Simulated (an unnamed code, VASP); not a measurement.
# Cross-check of SnO between VASP and the unnamed code, part 2 of 2

One calculation is typed for both programs; each brings its own data sets and cutoff. How far apart do they land? The cell is generated by rule, not measured, and may not be a known phase. The cell is taken from a series of runs on this material, whose earlier steps may have relaxed or scaled it; both programs get it as it stands.

VASP 6.6.1 and the unnamed code.

So far: Starting point; VASP: zone-centre phonons, PBEsol.

The structure was built from a prototype and need not be the compound's stable phase.

## 3. The unnamed code: zone-centre phonons, PBEsol

Level of this step: the unnamed code beside VASP: Kohn-Sham DFT, plane waves, PBEsol (unnamed code).

The unnamed code runs on its default PAW (the set named soft_2) files.

The same cell, functional and mesh now go to the unnamed code, which takes its cutoff from its data sets.

The input, input.yaml:

```yaml
crystal:
  lattice:
    - [3.1885280598, 0.0, 0.0]
    - [0.0, 2.2717532144, 2.4594723563]
    - [0.0, -2.2717532144, 2.4594723563]
  atoms:
    - { symbol: Sn, position: [0.0, 0.0513929484, 0.0513929484] }
    - { symbol: O, position: [0.5, 0.3294452843, 0.3294452843] }
kpoints:
  mp_grid: { grid: [8, 8, 8] }
hamiltonian:
  xc: pbesol
scf:
  occupations: { method: fixed }
output:
  eigenvalues: true
phonons:
  method: dfpt
  dielectric: true
  rigid_motions: translations
  raman: true
```

Launch:

```console
dft run input.yaml --threads 4 --pin off --max-ram 7168MiB --backend cpu --events-out ev --progress --plain --runs-dir out
```

Numbers of over 12 decimals in the logs are rounded to 6 here.

Output:

```text
Engine: dft, aarch64-unknown-linux-gnu
Pseudopotentials: kind: paw
Pseudopotential: Sn, paw, valence charge 14, recommended cutoff 420 eV (normal), Sn.paw
Pseudopotential: O, paw, valence charge 6, recommended cutoff 420 eV (normal), O.paw
Functional definition: PBEsol
  exchange = pbesol_x
  correlation = pbesol_c
Crystal: 2 atoms, lattice volume = 35.631 Å³
Basis set: ecut = 420 eV, 681 PW (Γ), exchange–correlation on 48×48×48 points (8 copies of the dense FFT grid, shifted against one another)
Bands: 14, of which v1, the nominal top of the filled ones, is band 10 counted from 1 (9 counted from 0)
Symmetry: 4 space group operations
k-points: 260 of 512 (irreducible under 1 space group operation, time reversal used)
Non-local potential: Sn, projectors of the file, l = 0: 2, l = 1: 2, l = 2: 2, l = 3: 2
Non-local potential: O, projectors of the file, l = 0: 2, l = 1: 2, l = 2: 1
PAW form: soft (Blöchl's): semilocal exchange-correlation on the pseudo side does not see the compensation charge
PAW frozen core: Sn, regenerated for the run's functional, and the local potential with it (the file was generated under x = pbe(κ = 0.804, μ = 0.219515), c = pbe(β = 0.066725))
PAW frozen core: O, regenerated for the run's functional, and the local potential with it (the file was generated under x = pbe(κ = 0.804, μ = 0.219515), c = pbe(β = 0.066725))
PAW one-centre angular grid: Sn, 590 points (default); XC on 64 Gauss nodes
PAW one-centre angular grid: O, 110 points (default); XC on 64 Gauss nodes
Initial density: superposition of atomic densities (neutral atoms: chi_scale 0, normalization atom), corrected by the library's trained network
Initial wavefunctions: pseudopotential atomic-orbital guess
Functional: x = pbesol(κ = 0.804, μ = 0.123457), c = pbesol(β = 0.046)
SCF iter   1: F=—  HF=-6509.878307 eV  |F-HF|=—  |Δ(HF+E_count)|=         —  Δρ=1.43e-2  dr2=6.68e-2  ethr=1.77e-3  ⟨swp⟩=5.0  Hψ=17990  notcnv=0  defer=507
preconditioner: auto → none  [insulator: Δε(μ)=0.902 eV  Ē_g=19.802 eV  n_scr=6 (ndim 8)  ℏωp=27.8 eV  f_vac=0.003  ε∞_Penn≈3.0]
SCF iter   2: F=—  HF=-6509.880864 eV  |F-HF|=—  |Δ(HF+E_count)|=   2.56e-3  Δρ=1.50e-2  dr2=7.89e-2  ethr=3.34e-4  ⟨swp⟩=2.0  Hψ=7529  notcnv=0  defer=520
SCF iter   3: F=—  HF=-6509.863536 eV  |F-HF|=—  |Δ(HF+E_count)|=   1.73e-2  Δρ=1.46e-3  dr2=5.22e-4  ethr=3.34e-4  ⟨swp⟩=2.0  Hψ=4821  notcnv=0  defer=520
SCF iter   4: F=—  HF=-6509.863484 eV  |F-HF|=—  |Δ(HF+E_count)|=   5.24e-5  Δρ=2.58e-4  dr2=2.10e-5  ethr=2.61e-6  ⟨swp⟩=2.0  Hψ=6877  notcnv=0  defer=520
SCF iter   5: F=—  HF=-6509.863477 eV  |F-HF|=—  |Δ(HF+E_count)|=   6.37e-6  Δρ=8.90e-5  dr2=1.34e-6  ethr=1.05e-7  ⟨swp⟩=2.0  Hψ=6206  notcnv=0  defer=21
SCF iter   6: F=—  HF=-6509.863478 eV  |F-HF|=—  |Δ(HF+E_count)|=   3.06e-7  Δρ=2.65e-5  dr2=1.74e-7  ethr=6.70e-9  ⟨swp⟩=2.2  Hψ=6235  notcnv=0
SCF iter   7: F=—  HF=-6509.863478 eV  |F-HF|=—  |Δ(HF+E_count)|=   1.35e-8  Δρ=2.57e-6  dr2=1.36e-9  ethr=8.69e-10  ⟨swp⟩=2.0  Hψ=6160  notcnv=0
SCF iter   8: F=-6509.863478 eV  HF=-6509.863478 eV  |F-HF|=0.00e0  |Δ(HF+E_count)|=   1.20e-9  Δρ=3.69e-7  dr2=2.61e-11  ethr=1.00e-12  ⟨swp⟩=8.8  Hψ=20460  notcnv=0
SCF 1 converged in 8 iterations: F = -6509.863478 eV  dr2 = 2.61e-11
  greatest PAW one-centre occupation: 0.993 electrons in one spin orbital (limit 2), on the Sn atom at site 0 (counted from 0), in its partial waves of l = 2
NSCF: frozen V_eff on 2 k-points
DFPT response loops at Γ: preconditioner auto → none (the input reference at scf.mixing.eps_inf says where Resta's filter doesn't serve); β = 0.50; Broyden in place of MSR1
── the response to a field inside a basis, on 12×12×12 k-points: an SCF that follows is theirs, and a resumed run solves both again ──
Bands: 11, of which v1, the nominal top of the filled ones, is band 10 counted from 1 (9 counted from 0)
k-points: 252
Initial density: handed on by an earlier stage of this run
Initial wavefunctions: pseudopotential atomic-orbital guess (no wavefunctions were taken with the density)
Eigensolver: Dense (252 Hₖ)
SCF iter   1: F=—  HF=-6509.867630 eV  |F-HF|=—  |Δ(HF+E_count)|=         —  Δρ=5.54e-4  dr2=1.72e-5  ethr=1.00e-1
preconditioner: auto → none  [insulator: Δε(μ)=1.197 eV  Ē_g=16.250 eV  n_scr=6 (ndim 8)  ℏωp=27.8 eV  f_vac=0.001  ε∞_Penn≈3.9]
SCF iter   2: F=—  HF=-6509.867639 eV  |F-HF|=—  |Δ(HF+E_count)|=   8.95e-6  Δρ=2.83e-4  dr2=1.39e-5  ethr=8.58e-8
SCF iter   3: F=—  HF=-6509.867641 eV  |F-HF|=—  |Δ(HF+E_count)|=   2.10e-6  Δρ=2.04e-4  dr2=7.39e-6  ethr=6.93e-8
SCF iter   4: F=—  HF=-6509.867641 eV  |F-HF|=—  |Δ(HF+E_count)|=   3.74e-7  Δρ=1.85e-5  dr2=3.92e-8  ethr=3.70e-8
SCF iter   5: F=—  HF=-6509.867641 eV  |F-HF|=—  |Δ(HF+E_count)|=   1.80e-8  Δρ=2.10e-6  dr2=7.31e-10  ethr=1.96e-10
SCF iter   6: F=-6509.867641 eV  HF=-6509.867641 eV  |F-HF|=8.19e-12  |Δ(HF+E_count)|=  3.64e-12  Δρ=3.73e-7  dr2=2.33e-11  ethr=3.65e-12
SCF 1 converged in 6 iterations: F = -6509.867641 eV  dr2 = 2.33e-11
DFPT response loops at Γ: mixed as the last ones told, above
DFPT response loops at Γ: mixed as the last ones told, above
WARN: field response: ε∞ stands inside a basis, on 12×12×12 points; the force constants stand on the 8×8×8 k-mesh, whose period is 8.70 times the interband length at k = (-0.5000, 0.0000, 0.0000), direct gap 1.399 eV, under 14: take them and everything formed from them as unconverged, and compare with a denser kpoints.mp_grid
SCF converged after 8 iterations
Free energy (F): -6509.863478 eV
Harris-Foulkes:  -6509.863478 eV  (|F-HF|=0.00e0)
Internal energy: -6509.863478 eV  (E = F + TS)
E sigma→0 (E₀):  -6509.863478 eV
Fermi energy:    8.514992 eV
--- Per-component energies (eV) ---
  E_band       = -99.970860
  E_kinetic    = 359.759366
  E_local      = -1234.152436  (includes V_loc(G=0)·N_el)
  E_nonlocal   = 17.846792
  E_hartree    = 667.228417
  E_xc         = -452.109374
  E_vxc        = -190.197632  (∫ρ·V_xc dr)
  E_paw        = -4215.723333  (= ΣΔE_a)
  E_vpaw       = -387.686275  (= ΣTr[D̂ρ^β])
  E_aug_tail   = 0.002361  (compensation charges beyond the density's cutoff)
  E_ewald      = -1653.035399
  E_core_change = 0.320128  (= ΣΔE_core)
  E_smearing   = -0.000000  (= −TS)
  E_closure    = 0.000000  (closes the sum)
  Σ components = -6509.863478   (vs F -6509.863478, Δ=0.00e0)
--- Band table (eV; the first three rows and the last of 260) ---
  k-point 0: bands = [... 6 lower, 2.3699, 5.4096, 6.0917, 6.4060, 12.6755, 14.9479, 17.6619, 19.5024]
  k-point 1: bands = [... 6 lower, 2.2374, 5.4629, 5.9731, 6.5595, 12.5019, 14.6944, 17.6091, 19.2449]
  k-point 2: bands = [... 6 lower, 1.8849, 5.5955, 5.9069, 6.8495, 11.5461, 14.8839, 17.4722, 19.1949]
  k-point 259: bands = [... 6 lower, 2.8428, 4.1842, 5.7593, 7.2194, 9.5552, 12.0569, 12.3666, 18.4631]
--- Phonons (Γ-DFPT): 6 representative perturbations + reference, on 260 of 512 k-points (Σ response iterations 19) ---
  k mesh reduced under 1 symmetry operation, with k and −k counted as one. Each operation leaves every solved perturbation unchanged. A smaller set is not considered because the run solves the response to a homogeneous field
  ASR residual: 5.531e-4 → 0.000e0 eV/Å²; symmetrization residual: 2.218e-6 eV/Å²
  ASR residual per site (eV/Å²): 5.53e-4 1.40e-4
  Γ frequencies (cm⁻¹): 0.00 0.00 0.00 98.66 313.57 375.76
  ε∞ (high-frequency dielectric tensor):
       11.076955    -0.000000    -0.000000
       -0.000000     9.953896     0.000000
       -0.000000     0.000000     8.855131
  ε⁰ (static dielectric tensor: ions relaxed, cell fixed):
       29.610631    -0.000000    -0.000000
       -0.000000    64.775196     0.000000
       -0.000000     0.000000    14.538256
  ε⁰ − ε∞ (ionic part):
       18.533677    -0.000000    -0.000000
       -0.000000    54.821300     0.000000
       -0.000000     0.000000     5.683124
  softest optical mode at Γ: 98.66 cm⁻¹; the repairs (sum rule, projections) moved no ω² at Γ by more than (1.62 cm⁻¹)²
  Born effective charges Z* (e; rows j = field, columns β = displacement):
    site 0:
         4.31332   -0.00000   -0.00000
        -0.00000    2.33416    0.00000
        -0.00000    0.00000    2.86221
    site 1:
        -4.31332    0.00000    0.00000
         0.00000   -2.33416   -0.00000
         0.00000   -0.00000   -2.86221
  Z* charge neutrality: 2.283e-3 e pre-enforcement
  solved inside a basis spanned on kpoints, on 12×12×12 k-points transformed towards the longest dipole: ε∞ is read to err by 5.3e-2, Z* by 4.4e-2 e (field_mesh: kpoints solves on kpoints); Z* is corrected for what the basis lacks
  Raman tensors (in the event stream and the table raman_tensors.tsv): an entry may err by 1.5e1 Å², one of the second-order susceptibility by 1.0e2 pm/V (basis, points and sum rule); their sum over the sites missed zero by 1.919e-4 Å² ahead of its enforcement
  optical modes at Γ without the LO–TO term, one row a degenerate level:
      ω (cm⁻¹)  modes    IR ((D/Å)²/amu)  static Raman (Å⁴/amu)  depolarisation
         98.66      1             8.9154                 5.0110           0.750
        313.57      1            30.4440               203.9909           0.750
        375.76      1            13.4055              1235.8019           0.039
  optical modes at Γ + LO–TO along q̂ = [1.0000, 0.0000, 0.0000]:
      ω (cm⁻¹)  modes    IR ((D/Å)²/amu)  static Raman (Å⁴/amu)  depolarisation
         98.66      1             8.9154                 5.0110           0.750
        375.76      1            13.4055              1235.8019           0.039
        512.69      1            30.4440               122.8551           0.750
  optical modes at Γ + LO–TO along q̂ = [0.0000, 1.0000, 0.0000]:
      ω (cm⁻¹)  modes    IR ((D/Å)²/amu)  static Raman (Å⁴/amu)  depolarisation
        251.69      1             8.9154               121.5805           0.750
        313.57      1            30.4440               203.9909           0.750
        375.76      1            13.4055              1235.8019           0.039
  optical modes at Γ + LO–TO along q̂ = [0.0000, 0.0000, 1.0000]:
      ω (cm⁻¹)  modes    IR ((D/Å)²/amu)  static Raman (Å⁴/amu)  depolarisation
         98.66      1             8.9154                 5.0110           0.750
        313.57      1            30.4440               203.9909           0.750
        481.48      1            13.4055               864.6919           0.128
```

It took 2.6 min on 4 threads of Arm Neoverse V2, shared host.

The column dr2 measures how far the density is from self-consistency, as an energy; F and HF (Harris–Foulkes) agree once it is small.

## 4. Comparison

Known differences besides the PAW data sets themselves: fixed occupations in the unnamed code, narrow Gaussian smearing in VASP; VASP's response is taken on the typed mesh, the unnamed code refines its own for the field response alone; the cutoff is 420 eV in the unnamed code and 600 eV in VASP; the unnamed code makes its cores anew for this functional, VASP keeps those of its PBE data sets. Total energies have different zeros and are not compared.

The two programs side by side:

```
                                     quantity  unnamed  VASP  difference
                                        ε∞ xx   11.08  11.50     -3.70 %
                                        ε∞ yy    9.95  10.08     -1.24 %
                                        ε∞ zz    8.86   8.99     -1.48 %
Born charge of Sn1 (mean of the diagonal) (e)    3.17   3.16       +0.01
 Born charge of O2 (mean of the diagonal) (e)   -3.17  -3.16       -0.01
                                mode 4 (cm⁻¹)    98.7   92.4     +6.75 %
                                mode 5 (cm⁻¹)   313.6  318.1     -1.43 %
                                mode 6 (cm⁻¹)   375.8  377.7     -0.52 %
```

## 5. Results

```
difference in mode 4 (zone-centre phonons, PBEsol) : 6.7 %
```

The difference in mode 4 is 6.7 % (zone-centre phonons, PBEsol), beyond the 3 % picked in this series as the mark of a large difference. Differences of this kind measure data sets and numerical settings, not the functional's error against experiment.

[Lines on the potential files, build, host, timing and source positions are cut from VASP's logs without a mark.]

[Logs are printed without paths, hosts, clocks, repeated set-up lines and the standing remarks that a program may print on its own settings, such as how far it seeks lower states.]

[Hosts, paths, dates, database ids (printed as entryN), source tags and the programs' standing remarks are cut or masked in the printed files.]
